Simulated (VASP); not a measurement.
A convergence study with VASP on CuI (zinc blende): one setting is varied, all else stays as given below, so the limit is that of these other settings. The cell's lengths are 1 % over those of the tabulated start and one atom is moved, so it is off equilibrium.

```
CELL_PARAMETERS angstrom
      0.00000     3.05525     3.05525
      3.05525     0.00000     3.05525
      3.05525     3.05525     0.00000
ATOMIC_POSITIONS crystal
  Cu 0.00000 0.00000 0.00000
  I  0.24008 0.25992 0.25992
```

The numbers are results of PBE GGA, VASP's PBE PAW potentials (set 64) (plane waves; VASP 6.6.1), not measurements. The tightest run used: 1000 eV cut-off, 8×8×8 Γ-centred mesh, Gaussian smearing of 0.050 eV, potentials Cu I.

Unless said otherwise, spin-orbit coupling is left out, though it shifts the bands of the heavy elements here. Gaps are read on the run's mesh, which can miss a band edge.

```csv
setting,E (eV/atom),pressure (GPa),gap on the mesh (eV),plane waves
ENCUT = 150,9.0423,-437.86,1.277,259
ENCUT = 200,-1.9497,-60.32,1.184,380
ENCUT = 250,-2.7376,-8.31,1.111,531
ENCUT = 300,-2.7790,-0.99,1.066,692
ENCUT = 350,-2.7805,-0.52,1.064,877
ENCUT = 400,-2.7788,-0.68,1.067,1056
ENCUT = 450,-2.7784,-0.62,1.069,1254
```

Problem. These are the cheaper rows. Estimate the results at ENCUT = 1000, and how far the last row shown lies from them.

Solution. 
| quantity | tightest run | last row shown is off by |
|---|---|---|
| E (eV/atom) | -2.7786 | 0.0002 |
| pressure (GPa) | -0.46 | -0.16 |
| gap on the mesh (eV) | 1.069 | -0.001 |

Left out are rungs that failed or repeat a setting and relaxations that didn't move; long series are thinned to 24 rows.

The compound is CuI in the zinc blende structure. The cell was not relaxed at this level, it is distorted from the ideal structure.
